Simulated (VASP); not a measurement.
# K2MgH4 (P4/mmm) in VASP: notebook

The runs below take K2MgH4 through single point, relaxation of cell and atoms, with r2SCAN.

Program: VASP 6.6.1. These are calculated values, not measurements. Logs are shortened: lines on timing, memory, paths and dates and some standing lists are left out, and cuts for length are marked.

## Step 1: The cell of the first run

Symmetry: P4/mmm, No. 123, tetragonal system. Conventional cell: a = 5.888 Å, b = 5.888 Å, c = 3.424 Å, α = 90.00°, β = 90.00°, γ = 90.00°. K (site symmetry mmm) has 8 H at 2.70 Å and 4 Mg at 3.41 Å and 2 K at 3.42 Å within 3.6 Å. Mg (site symmetry 4/mmm) has 4 H at 1.94 Å within 2.6 Å. Within 2.8 Å of H (site symmetry m2m) lie 1 Mg at 1.94 Å and 4 K at 2.70 Å and 2 H at 2.75 Å.

## Step 2: Single point, r2SCAN

POSCAR reads:

```
K2MgH4
1.0
    5.8878195341      0.0000000000      0.0000000000
    0.0000000000      5.8878195341      0.0000000000
    0.0000000000      0.0000000000      3.4242967165
K Mg H
2 1 4
Direct
    0.5000000000      0.0000000000      0.5000000000
    0.0000000000      0.5000000000      0.5000000000
    0.0000000000      0.0000000000      0.0000000000
    0.2332300000      0.2332300000      0.0000000000
    0.7667700000      0.2332300000      0.0000000000
    0.7667700000      0.7667700000      0.0000000000
    0.2332300000      0.7667700000      0.0000000000
```

INCAR.step1 reads:

```
  PREC = Accurate
  ENCUT = 520
  ISMEAR = 0
  SIGMA = 0.1
  LREAL = F
  LASPH = T
  NELM = 80
  NBANDS = 21
  GGA = PE
  ALGO = Normal
  EDIFF = 1E-4
  LWAVE = T
  LCHARG = F
```

INCAR.step2 reads:

```
  PREC = Accurate
  ENCUT = 520
  EDIFF = 1E-6
  ISMEAR = 0
  SIGMA = 0.1
  LREAL = F
  LASPH = T
  NELM = 80
  ALGO = Normal
  ISIF = 2
  LWAVE = F
  LCHARG = T
  METAGGA = R2SCAN
  LMIXTAU = T
  LELF = T
  LVHAR = T
  NBANDS = 21
  ISTART = 1
```

KPOINTS reads:

```
regular mesh
0
Gamma
  4 4 6
```

Potentials or basis: VASP PAW PBE potentials, release 64 (K_sv, Mg, H).

On the command line:

```
> cat potpaw_PBE.64/K_sv/POTCAR potpaw_PBE.64/Mg/POTCAR potpaw_PBE.64/H/POTCAR > POTCAR
> cp INCAR.step1 INCAR
> mpirun -np 1 vasp_std > vasp.out
> cp INCAR.step2 INCAR
> mpirun -np 1 vasp_std > vasp.out
```

OUTCAR:

```text
PREC = Accurate
   ENCUT = 520
   EDIFF = 1E-6
   ISMEAR = 0
   LREAL = F
   LASPH = T
   NELM = 80
   ISIF = 2
   METAGGA = R2SCAN
   ISTART = 1

 ion  position               nearest neighbor table
   1  0.500  0.000  0.500-   3 3.41   3 3.41   3 3.41   3 3.41
   2  0.000  0.500  0.500-   3 3.41   3 3.41   3 3.41   3 3.41
   3  0.000  0.000  0.000-   4 1.94   5 1.94   6 1.94   7 1.94   1 3.41   2 3.41   1 3.41   2 3.41
                             2 3.41   2 3.41   1 3.41   1 3.41
   4  0.233  0.233  0.000-   3 1.94
   5  0.767  0.233  0.000-   3 1.94
   6  0.767  0.767  0.000-   3 1.94
   7  0.233  0.767  0.000-   3 1.94

  LATTYP: Found a simple tetragonal cell.
 ALAT       =     5.8878195341
 C/A-ratio  =     0.5815899582

  Lattice vectors:

 A1 = (   5.8878195341,   0.0000000000,   0.0000000000)
 A2 = (   0.0000000000,   5.8878195341,   0.0000000000)
 A3 = (   0.0000000000,   0.0000000000,   3.4242967165)

Analysis of symmetry for initial positions (statically):
=====================================================================
 Subroutine PRICEL returns:
 Original cell was already a primitive cell.

 Routine SETGRP: Setting up the symmetry group for a
 simple tetragonal supercell.

 Subroutine GETGRP returns: Found 16 space group operations
 (whereof 16 operations were pure point group operations)
 out of a pool of 16 trial point group operations.

The static configuration has the point symmetry D_4h.

Analysis of symmetry for dynamics (positions and initial velocities):
=====================================================================
 Subroutine PRICEL returns:
 Original cell was already a primitive cell.

 Routine SETGRP: Setting up the symmetry group for a
 simple tetragonal supercell.

 Subroutine GETGRP returns: Found 16 space group operations
 (whereof 16 operations were pure point group operations)
 out of a pool of 16 trial point group operations.

The dynamic configuration has the point symmetry D_4h.

 Subroutine INISYM returns: Found 16 space group operations
 (whereof 16 operations are pure point group operations),
 and found     1 'primitive' translations

----------------------------------------------------------------------------------------

                                     Primitive cell

[... 100 lines left out ...]
   LREAL  =      F    real-space projection
   EDIFFG = 0.1E-04   stopping-criterion for IOM
   NSW    =      0    number of steps for IOM
   IBRION =     -1    ionic relax: 0-MD 1-quasi-New 2-CG
   NFREE  =      0    steps in history (QN), initial steepest desc. (CG)
   ISIF   =      2    stress and relaxation
   ISYM   =      2    0-nonsym 1-usesym 2-fastsym
   POTIM  = 0.5000    time-step for ionic-motion
   TEBEG  =    0.0;   TEEND  =   0.0 temperature during run
   PSTRESS=    0.0 pullay stress
   NELECT =      24.0000    total number of electrons
   NUPDOWN=      -1.0000    fix difference up-down
   EMIN   =  10.00;   EMAX   =-10.00  energy-range for DOS
   EFERMI =   0.00;   METHOD = LEGACY
   ISMEAR =     0;   SIGMA  =   0.10  broadening in eV -4-tet -1-fermi 0-gaus
   EFERMI_NEDOS =   21; number of points for ismear=-14 and -15
   IALGO  =     38    algorithm
   IMIX   =      4    mixing-type and parameters
     AMIX     =   0.40;   BMIX     =  1.00
     AMIX_MAG =   1.60;   BMIX_MAG =  1.00
  volume/ion in A,a.u.               =      16.96       114.44
  Fermi-wavevector in a.u.,A,eV,Ry     =   0.960842  1.815727 12.561124  0.923217
  Thomas-Fermi vector in A             =   2.090161
   LORBIT       =      0    0 simple, 1 ext, 2 COOP (PROOUT), +10 PAW based schemes
   METAGGA = R2SCAN    functional components
   LHFCALC =     F    Hartree Fock is set to
   AEXX    =    0.0000 exact exchange contribution
   IVDW    =     0    specifies the selected vdW correction
   LEPSILON=     F    determine dielectric tensor
   LRPA    =     F    only Hartree local field effects (RPA)
 non-spin polarized calculation
 Gauss-broadening in eV      SIGMA  =   0.10
  energy-cutoff  :      520.00
  volume of cell :      118.71
 maximum number of plane-waves:      3240
 NGX is ok and might be reduce to    48
   NGX = 21   NGY = 21   NGZ = 13

 number of electron      24.0000001 magnetization

 Free energy of the ion-electron system (eV)
  ---------------------------------------------------
  ext. energy  EPLUGINS =         0.00000000
  ---------------------------------------------------
  free energy    TOTEN  =       -30.72872512 eV

  energy without entropy =      -30.72872261  energy(sigma->0) =      -30.72872386

 E-fermi :  -0.3112     XC(G=0):  -7.7993

 val. band max:       -0.5592642590   @ k =   0.0000   0.0000   0.5000
 cond. band min:      -0.0632027077   @ k =   0.0000   0.0000   0.5000
 fundamental gap:      0.4960615512
 Fermi energy:        -0.3112334507

 k-point     1 :       0.0000    0.0000    0.0000
  band No.  band energies     occupation
      1     -31.4401      2.00000
      2     -31.4238      2.00000
      3     -14.3544      2.00000
      4     -14.3544      2.00000
      5     -14.1249      2.00000
      6     -14.1249      2.00000
[... 565 lines left out ...]
     20       7.4812      0.00000
     21       7.7013      0.00000

------------------------ aborting loop because EDIFF is reached ----------------------------------------

  FORCE on cell =-STRESS in cart. coord.  units (eV):
  Direction    XX          YY          ZZ          XY          YZ          ZX
  --------------------------------------------------------------------------------------
  -------------------------------------------------------------------------------------
  Total        1.3579159      1.3579159      2.1093523      0.0000000     -0.0000000      0.0000000
  in kB       18.3274946     18.3274946     28.4694664      0.0000000     -0.0000000      0.0000000
  external PRESSURE =      21.7081518 kB  Pullay stress =       0.0000000 kB

 VOLUME and BASIS-vectors are now :
 -----------------------------------------------------------------------------
  energy-cutoff  :      520.00
  volume of cell :      118.71
      direct lattice vectors                 reciprocal lattice vectors
     5.887819534  0.000000000  0.000000000     0.169842162  0.000000000  0.000000000
     0.000000000  5.887819534  0.000000000     0.000000000  0.169842162  0.000000000
     0.000000000  0.000000000  3.424296716     0.000000000  0.000000000  0.292030768

 POSITION                                       TOTAL-FORCE (eV/Angst)
 -----------------------------------------------------------------------------------
      2.94391      0.00000      1.71215         0.000000      0.000000     -0.000000
      0.00000      2.94391      1.71215         0.000000      0.000000     -0.000000
      0.00000      0.00000      0.00000         0.000000      0.000000     -0.000000
      1.37322      1.37322      0.00000        -0.415542     -0.415542     -0.000000
      4.51460      1.37322      0.00000         0.415542     -0.415542      0.000000
      4.51460      4.51460      0.00000         0.415542      0.415542      0.000000
      1.37322      4.51460      0.00000        -0.415542      0.415542     -0.000000
 -----------------------------------------------------------------------------------
    total drift:                                0.000000      0.000000     -0.000000

  FREE ENERGIE OF THE ION-ELECTRON SYSTEM (eV)
  ---------------------------------------------------
  free  energy   TOTEN  =       -30.7287251164 eV

  energy  without entropy=      -30.7287226136  energy(sigma->0) =      -30.72872386
```

OUTCAR.step1:

```text
PREC = Accurate
   ENCUT = 520
   ISMEAR = 0
   LREAL = F
[... 816 lines left out ...]
      1.37322      1.37322      0.00000        -0.345563     -0.345563      0.000000
      4.51460      1.37322      0.00000         0.345563     -0.345563      0.000000
      4.51460      4.51460      0.00000         0.345563      0.345563      0.000000
      1.37322      4.51460      0.00000        -0.345563      0.345563     -0.000000
 -----------------------------------------------------------------------------------
    total drift:                                0.000000     -0.000000     -0.000000

  FREE ENERGIE OF THE ION-ELECTRON SYSTEM (eV)
  ---------------------------------------------------
  free  energy   TOTEN  =       -17.3179760253 eV

  energy  without entropy=      -17.3169818587  energy(sigma->0) =      -17.31747894
```

Wall time 3.8 min (1 thread of Intel Xeon 6975P-C (Granite Rapids), shared host); peak memory 0.29 GiB.

Results:

* Free energy: -30.7287 eV
* Pressure: 2.2 GPa
* Largest force: 0.588 eV/Å
* Band gap on the k mesh: 0.50 eV

Forces on the atoms (eV/Å):
```
K    0.000  0.000  0.000
K    0.000  0.000  0.000
Mg   0.000  0.000  0.000
H   -0.416 -0.416  0.000
H    0.416 -0.416  0.000
H    0.416  0.416  0.000
H   -0.416  0.416  0.000
```

Stress tensor (GPa, compression positive):
```
1.83 0.00 0.00
0.00 1.83 0.00
0.00 0.00 2.85
```

Caveat: the PAW data sets were made with another functional, which shifts forces and pressure a little. A k mesh can miss the band edges.

## Step 3: Single point, r2SCAN

This run uses another cell than the first one, of 20.13 Å³/atom.

POSCAR reads:

```
K2MgH4
1.0
    6.3204495255      0.0000000000      0.0000000000
    0.0000000000      6.3204495255      0.0000000000
    0.0000000000      0.0000000000      3.5266062431
K Mg H
2 1 4
Direct
    0.5000000000      0.0000000000      0.5000000000
    0.0000000000      0.5000000000      0.5000000000
    0.0000000000      0.0000000000      0.0000000000
    0.2105521384      0.2105521384      0.0000000000
    0.7894478616      0.2105521384      0.0000000000
    0.7894478616      0.7894478616      0.0000000000
    0.2105521384      0.7894478616      0.0000000000
```

INCAR.step1 reads:

```
PREC     = Accurate       # precision mode
ENCUT    = 520            # plane-wave cutoff, eV
ISMEAR   = 0              # smearing method
SIGMA    = 0.1            # smearing width, eV
LREAL    = F              # projectors in reciprocal space
LASPH    = T              # aspherical terms in the spheres
NELM     = 60             # most SCF steps
NBANDS   = 21             # bands
GGA      = PE             # functional
ALGO     = Normal         # electronic algorithm
EDIFF    = 1E-4           # SCF threshold, eV
LWAVE    = T              # write WAVECAR
LCHARG   = F              # write CHGCAR
```

INCAR.step2 reads:

```
PREC     = Accurate       # precision mode
ENCUT    = 520            # plane-wave cutoff, eV
EDIFF    = 1E-7           # SCF threshold, eV
ISMEAR   = 0              # smearing method
SIGMA    = 0.1            # smearing width, eV
LREAL    = F              # projectors in reciprocal space
LASPH    = T              # aspherical terms in the spheres
NELM     = 60             # most SCF steps
ALGO     = Normal         # electronic algorithm
ISIF     = 2              # what is computed and relaxed
LWAVE    = F              # write WAVECAR
LCHARG   = T              # write CHGCAR
METAGGA  = R2SCAN         # meta-GGA
LMIXTAU  = T            
LELF     = T              # ELF
LVHAR    = T            
NBANDS   = 21             # bands
ISTART   = 1
```

KPOINTS reads:

```
Automatic mesh
0
Gamma
  4 4 6
```

Potentials or basis: VASP PAW PBE potentials, release 64 (K_sv, Mg, H).

On the command line:

```
> cat potpaw_PBE.64/K_sv/POTCAR potpaw_PBE.64/Mg/POTCAR potpaw_PBE.64/H/POTCAR > POTCAR
> cp INCAR.step1 INCAR
> mpirun -np 1 vasp_std > vasp.out
> cp INCAR.step2 INCAR
> mpirun -np 1 vasp_std > vasp.out
```

Run time: 5 min. Hardware: 1 thread of Intel Xeon 6975P-C (Granite Rapids), shared host; peak memory 0.3 GiB.

It converged, with:

```
Free energy            : -31.0911 eV
Pressure               : 0.0 GPa
Largest force          : 0.006 eV/Å
Band gap on the k mesh : 0.89 eV
```

Forces on the atoms (eV/Å):
```
K    0.000  0.000  0.000
K    0.000  0.000  0.000
Mg   0.000  0.000  0.000
H   -0.004 -0.004  0.000
H    0.004 -0.004  0.000
H    0.004  0.004  0.000
H   -0.004  0.004  0.000
```

Stress tensor (GPa, compression positive):
```
0.00 0.00 0.00
0.00 0.00 0.00
0.00 0.00 0.09
```

Levels at points of the mesh, in eV from the valence-band top:
```
           k point  band 8  band 9  band 10  band 11  band 12  band 13  band 14  band 15  band 16  band 17
(0.00, 0.00, 0.00)  -13.69   -4.85    -2.18    -2.18    -0.88     2.00     3.88     5.09     6.72     6.72
(0.50, 0.00, 0.00)  -13.69   -4.51    -2.86    -2.15    -0.96     3.11     3.85     5.50     5.70     6.95
(0.50, 0.50, 0.00)  -13.69   -4.16    -2.78    -2.78    -1.19     4.30     5.29     5.53     5.53     6.04
(0.00, 0.00, 0.50)  -13.83   -3.34    -1.88    -1.88     0.00     0.89     5.19     5.48     5.81     5.81
(0.50, 0.00, 0.50)  -13.85   -3.40    -1.85    -1.69    -0.41     1.27     4.08     5.42     5.86     6.09
(0.50, 0.50, 0.50)  -13.82   -3.47    -1.60    -1.60    -0.85     1.66     4.16     4.16     5.79     5.91
```

Caveat: the PAW data sets were made with another functional, which shifts forces and pressure a little.

[end of part 1 of 2]
